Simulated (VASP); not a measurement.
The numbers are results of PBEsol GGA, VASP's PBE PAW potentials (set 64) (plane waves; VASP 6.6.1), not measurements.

The input files of a VASP run:

**INCAR**
```
SYSTEM = CaCl2
PREC = Accurate; ENCUT = 400; LREAL = .FALSE.
LASPH = .TRUE.; ICHARG = 11
EDIFF = 1E-7; NELM = 100; ALGO = Normal
ISMEAR = 0; SIGMA = 0.05
GGA = PS
LWAVE = .FALSE.; LCHARG = .FALSE.; LORBIT = 11
```

**KPOINTS**
```
k-points along high-symmetry lines
7
Line-mode
Reciprocal
  0.000000   0.000000   0.000000 ! GAMMA
  0.000000   0.500000   0.000000 ! X

  0.000000   0.500000   0.000000 ! X
  0.000000   0.500000   0.500000 ! S

  0.000000   0.500000   0.500000 ! S
  0.000000   0.000000   0.500000 ! Y

  0.000000   0.000000   0.500000 ! Y
  0.000000   0.000000   0.000000 ! GAMMA

  0.000000   0.000000   0.000000 ! GAMMA
  0.500000   0.000000   0.000000 ! Z

  0.500000   0.000000   0.000000 ! Z
  0.500000   0.500000   0.000000 ! U

  0.500000   0.500000   0.000000 ! U
  0.500000   0.500000   0.500000 ! R

  0.500000   0.500000   0.500000 ! R
  0.500000   0.000000   0.500000 ! T

  0.500000   0.000000   0.500000 ! T
  0.500000   0.000000   0.000000 ! Z

  0.000000   0.500000   0.000000 ! X
  0.500000   0.500000   0.000000 ! U

  0.000000   0.000000   0.500000 ! Y
  0.500000   0.000000   0.500000 ! T

  0.000000   0.500000   0.500000 ! S
  0.500000   0.500000   0.500000 ! R
```

File POSCAR:
```
CaCl2
4.1272510
  1.0000001006   0.0000000000   0.0000000000
  0.0000000000   1.5065595495   0.0000000000
  0.0000000000   0.0000000000   1.5601351784
Ca Cl
2 4
direct
  1.0000000000   0.0000000000   0.0000000000
  0.5000000000   0.5000000000   0.5000000000
  1.0000000000   0.2775614239   0.3277250819
  0.5000000000   0.7775614239   0.1722749181
  0.5000000000   0.2224385761   0.8277250819
  0.0000000000   0.7224385761   0.6722749181
```

POTCAR, in this order: Ca_sv Cl (PBE.64 set). Program: vasp_std. Read from the step before: CHGCAR.

Output

File OSZICAR:
```
       N       E                     dE             d eps       ncg     rms          rms(c)
DAV:   1     0.394130073795E+03    0.39413E+03   -0.19718E+04  4736   0.127E+03
DAV:   2     0.517224007416E+01   -0.38896E+03   -0.38087E+03  6428   0.344E+02
DAV:   3    -0.251999048011E+02   -0.30372E+02   -0.30281E+02  6820   0.917E+01
DAV:   4    -0.265108101032E+02   -0.13109E+01   -0.13095E+01  7576   0.182E+01
DAV:   5    -0.265648911951E+02   -0.54081E-01   -0.54072E-01  7236   0.259E+00
DAV:   6    -0.265658468789E+02   -0.95568E-03   -0.95554E-03  6768   0.401E-01
DAV:   7    -0.265658938208E+02   -0.46942E-04   -0.46940E-04  6928   0.754E-02
DAV:   8    -0.265658958843E+02   -0.20636E-05   -0.20635E-05  7480   0.148E-02
DAV:   9    -0.265658959927E+02   -0.10840E-06   -0.10841E-06  5300   0.296E-03
DAV:  10    -0.265658959981E+02   -0.54065E-08   -0.53894E-08  3640   0.788E-04
   1 F= -.26565896E+02 E0= -.26565896E+02  d E =-.736108E-20
```

File OUTCAR:
```
 val. band max:       -0.4505176257   @ k =   0.0000   0.0000   0.0000

 cond. band min:       4.8859767626   @ k =   0.0000   0.0000   0.0000



 k-point     1 :       0.0000    0.0000    0.0000
  band No.  band energies     occupation
      1     -38.5221      2.00000
      2     -38.5207      2.00000
      3     -19.6966      2.00000
      4     -19.6960      2.00000
      5     -19.6381      2.00000
      6     -19.6380      2.00000
      7     -19.6189      2.00000
      8     -19.6122      2.00000
      9     -13.5377      2.00000
     10     -13.1246      2.00000
     11     -12.9788      2.00000
     12     -12.9689      2.00000
     13      -3.2350      2.00000
     14      -2.2805      2.00000
     15      -2.2483      2.00000
     16      -1.8966      2.00000
     17      -1.6586      2.00000
     18      -1.6292      2.00000
     19      -1.5877      2.00000
     20      -1.5727      2.00000
     21      -0.8500      2.00000
     22      -0.5938      2.00000
     23      -0.5725      2.00000
     24      -0.4505      2.00000
     25       4.8860      0.00000
     26       5.0873      0.00000
     27       5.4916      0.00000
     28       5.8576      0.00000

 k-point     2 :       0.0000    0.0833    0.0000
  band No.  band energies     occupation
      1     -38.5221      2.00000
      2     -38.5207      2.00000
      3     -19.6957      2.00000
      4     -19.6952      2.00000
      5     -19.6391      2.00000
      6     -19.6390      2.00000
      7     -19.6188      2.00000
      8     -19.6123      2.00000
      9     -13.5295      2.00000
     10     -13.1252      2.00000
     11     -12.9856      2.00000
     12     -12.9708      2.00000
     13      -3.2146      2.00000
     14      -2.3015      2.00000
     15      -2.2388      2.00000
     16      -1.8798      2.00000
     17      -1.6612      2.00000
     18      -1.6552      2.00000
     19      -1.5613      2.00000
     20      -1.5509      2.00000
     21      -0.8609      2.00000
...
```

The density is held fixed in this step, so its total energy and stress have no physical meaning.

The compound is CaCl2 in the sg58 structure. It was relaxed first.
